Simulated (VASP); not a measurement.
Here is the system:

```
CELL_PARAMETERS angstrom
      3.86978     0.00000     0.00000
      0.00000     3.86978     0.00000
      0.00000     0.00000     3.86978
ATOMIC_POSITIONS crystal
  Ta 0.00000 0.00000 0.00000
  Rh 0.00000 0.50000 0.50000
  Rh 0.50000 0.00000 0.50000
  Rh 0.50000 0.50000 0.00000
```

The numbers are results of PBE GGA, VASP's PBE PAW potentials (set 64) (plane waves; VASP), not measurements. Numerical set-up: 400 eV cut-off, 7×7×7 Γ-centred mesh, first-order Methfessel-Paxton smearing of 0.10 eV, potentials Ta_pv Rh_pv.

Predict the energy per atom (σ→0), pressure.

```json
{
  "energy per atom (σ→0)": "-8.996 eV/atom",
  "pressure": "3.85 GPa"
}
```

The structure comes from a computed database's TaRh3 entry (Pm-3m); how it stands against other phases isn't given here. The cell was not relaxed at this level.
